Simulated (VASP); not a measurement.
Consider the following.

```yaml
crystal:
  lattice:
    - [4.82932, 0.00000, 0.00000]
    - [3.21955, 3.59956, 0.00000]
    - [0.00000, 0.00000, 25.78535]
  atoms:
    - { symbol: Pd, position: [0.34532, 0.34532, 0.31741] }
    - { symbol: Pd, position: [0.64977, 0.64977, 0.34572] }
    - { symbol: Pd, position: [0.95509, 0.95509, 0.37856] }
    - { symbol: Pd, position: [0.25112, 0.25112, 0.41593] }
    - { symbol: Pd, position: [0.55013, 0.55013, 0.44867] }
    - { symbol: Pd, position: [0.85075, 0.85075, 0.48303] }
    - { symbol: Pd, position: [0.14925, 0.14925, 0.51697] }
    - { symbol: Pd, position: [0.44987, 0.44987, 0.55133] }
    - { symbol: Pd, position: [0.74888, 0.74888, 0.58407] }
    - { symbol: Pd, position: [0.04491, 0.04491, 0.62144] }
    - { symbol: Pd, position: [0.35023, 0.35023, 0.65428] }
    - { symbol: Pd, position: [0.65468, 0.65468, 0.68259] }
```

All values below come from PBE GGA, VASP's PBE PAW potentials (set 64) (plane waves; VASP). Settings: PREC = Normal, 400 eV cut-off, 8×8×1 Γ-centred mesh, first-order Methfessel-Paxton smearing of 0.10 eV, potentials Pd.

Task: Predict the energy per atom (σ→0), band gap (on the k-mesh) with the smallest direct gap where there is one.

Result: 
band gap (on the k-mesh): none (metal, semimetal or under 0.01 eV)
energy per atom (σ→0): -4.921 eV/atom

The absolute energy has meaning only against runs of the same code, potentials and settings.

The cell is a thin slab with vacuum, built from Pd (fcc): (210) face.
